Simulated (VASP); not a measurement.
All values below come from PBEsol GGA, VASP's PBE PAW potentials (set 64) (plane waves; VASP).

Input for VASP

**KPOINTS**
```
k-points along high-symmetry lines
15
Line-mode
Reciprocal
  0.000000   0.000000   0.000000 ! GAMMA
 -0.500000  -0.500000   0.000000 ! X

 -0.500000  -0.500000   0.000000 ! X
 -0.375000  -0.375000   0.250000 ! U

 -0.375000  -0.000000   0.375000 ! K
  0.000000   0.000000   0.000000 ! GAMMA

  0.000000   0.000000   0.000000 ! GAMMA
  0.000000   0.000000   0.500000 ! L

  0.000000   0.000000   0.500000 ! L
 -0.500000  -0.250000   0.250000 ! W

 -0.500000  -0.250000   0.250000 ! W
 -0.500000  -0.500000   0.000000 ! X
```

**POSCAR**
```
AgF
3.7566680
  0.0000000000   0.7071068072   0.7071068072
  0.7071068072   0.0000000000   0.7071068072
  0.7071068072   0.7071068072   0.0000000000
Ag F
1 1
Cart
  1.4142136144   1.4142136144   1.4142136144
  0.3535534036   0.3535534036   0.3535534036
```

INCAR:
```
ALGO  =  Normal
EDIFF  =  1E-7
ENCUT  =  520
GGA  =  PS
ICHARG  =  11
ISMEAR  =  0
LASPH  =  T
LCHARG  =  F
LMAXMIX  =  4
LORBIT  =  11
LREAL  =  F
LWAVE  =  F
NELM  =  100
PREC  =  Accurate
SIGMA  =  0.05
SYSTEM  =  AgF
```

POTCAR, in this order: Ag F (PBE.64 set). Program: vasp_std. Read from the step before: CHGCAR.

The run wrote:

OUTCAR:
```
 ion  position               nearest neighbor table
   1  0.000  0.000  0.000-   2 2.30   2 2.30   2 2.30   2 2.30
   2  0.250  0.250  0.250-   1 2.30   1 2.30   1 2.30   1 2.30
  LATTYP: Found a face centered cubic cell.
 ALAT       =     5.3127310304
 Subroutine PRICEL returns:
 Original cell was already a primitive cell.
 Subroutine GETGRP returns: Found 24 space group operations
The static configuration has the point symmetry T_d .
The dynamic configuration has the point symmetry T_d .
 Subroutine INISYM returns: Found 24 space group operations
   k-points           NKPTS =     90   k-points in BZ     NKDIM =     90   number of bands    NBANDS=     13
   number of dos      NEDOS =    301   number of ions     NIONS =      2
   total plane-waves  NPLWV =  21952
   dimension x,y,z NGX =    28 NGY =   28 NGZ =   28
   dimension x,y,z NGXF=    56 NGYF=   56 NGZF=   56
   ions per type =               1   1
   PREC   = accura    normal or accurate (medium, high low for compatibility)
   ISTART =      0    job   : 0-new  1-cont  2-samecut
   ICHARG =     11    charge: 1-file 2-atom 10-const
   ISPIN  =      1    spin polarized calculation?
   LNONCOLLINEAR =      F non collinear calculations
   LSORBIT =      F    spin-orbit coupling
   INIWAV =      1    electr: 0-lowe 1-rand  2-diag
   ENCUT  =  520.0 eV  38.22 Ry    6.18 a.u.   6.98  6.98  6.98*2*pi/ulx,y,z
   NELM   =    100;   NELMIN=  2; NELMDL= -5     # of ELM steps
   EDIFF  = 0.1E-06   stopping-criterion for ELM
   LREAL  =      F    real-space projection
   NLSPLINE    = F    spline interpolate recip. space projectors
   LMAXMIX     =    4 max onsite mixed and CHGCAR
   VOSKOWN=      0    Vosko Wilk Nusair interpolation
   EDIFFG = 0.1E-05   stopping-criterion for IOM
   NSW    =      0    number of steps for IOM
   NBLOCK =      1;   KBLOCK =      1    inner block; outer block
   IBRION =     -1    ionic relax: 0-MD 1-quasi-New 2-CG
   NFREE  =      0    steps in history (QN), initial steepest desc. (CG)
   ISIF   =      2    stress and relaxation
   ISYM   =      2    0-nonsym 1-usesym 2-fastsym
   TEIN   =    0.0    initial temperature
   TEBEG  =    0.0;   TEEND  =   0.0 temperature during run
...
```

File OSZICAR:
```
       N       E                     dE             d eps       ncg     rms          rms(c)
DAV:   1     0.101142081281E+03    0.10114E+03   -0.95682E+03  2428   0.128E+03
DAV:   2    -0.301737842581E+01   -0.10416E+03   -0.98114E+02  2645   0.279E+02
DAV:   3    -0.649408473884E+01   -0.34767E+01   -0.34537E+01  2610   0.553E+01
DAV:   4    -0.650993635479E+01   -0.15852E-01   -0.15850E-01  2570   0.407E+00
DAV:   5    -0.651005562317E+01   -0.11927E-03   -0.11927E-03  2565   0.357E-01
DAV:   6    -0.651005715341E+01   -0.15302E-05   -0.15302E-05  2605   0.376E-02
DAV:   7    -0.651005717943E+01   -0.26020E-07   -0.25937E-07  2431   0.510E-03
   1 F= -.65100572E+01 E0= -.65073610E+01  d E =-.539231E-02
```

OUTCAR:
```
 val. band max:        1.3213384556   @ k =   0.0000   0.0000   0.0000

 cond. band min:       1.3573775125   @ k =   0.0000   0.0000   0.0357



 k-point     1 :       0.0000    0.0000    0.0000
  band No.  band energies     occupation
      1     -20.6754      2.00000
      2      -3.2052      2.00000
      3      -3.2052      2.00000
      4      -3.2052      2.00000
      5      -0.0982      2.00000
      6      -0.0982      2.00000
      7       1.1781      2.00000
      8       1.3213      1.57791
      9       1.3213      1.57787
     10       1.3213      1.57787
     11      14.3361      0.00000
     12      14.3361      0.00000
     13      14.3361      0.00000

 k-point     2 :      -0.0357   -0.0357    0.0000
  band No.  band energies     occupation
      1     -20.6743      2.00000
      2      -3.2143      2.00000
      3      -3.2004      2.00000
      4      -3.2004      2.00000
      5      -0.1042      2.00000
      6      -0.0956      2.00000
      7       1.1625      2.00000
      8       1.3142      1.68523
      9       1.3142      1.68521
     10       1.3735      0.50175
     11      14.2284      0.00000
     12      14.2854      0.00000
     13      14.2854      0.00000

 k-point     3 :      -0.0714   -0.0714    0.0000
  band No.  band energies     occupation
      1     -20.6712      2.00000
      2      -3.2400      2.00000
      3      -3.1862      2.00000
      4      -3.1862      2.00000
      5      -0.1219      2.00000
      6      -0.0878      2.00000
      7       1.1317      2.00000
      8       1.2927      1.89299
      9       1.2927      1.89298
     10       1.5118      0.00000
     11      13.9450      0.00000
     12      14.1463      0.00000
     13      14.1463      0.00000

 k-point     4 :      -0.1071   -0.1071    0.0000
  band No.  band energies     occupation
      1     -20.6661      2.00000
      2      -3.2776      2.00000
      3      -3.1629      2.00000
      4      -3.1629      2.00000
...
```

The density is held fixed in this step, so its total energy and stress have no physical meaning. The bands have no gap at this level: the threefold level at Γ (1.3213 eV) is only partly filled, so the printed "val. band max" and "cond. band min" don't bound a gap.

The structure was generated: AgF was put into the zinc blende type (F-43m), which need not be its known phase. It was relaxed first, which changed the volume by +48 %.
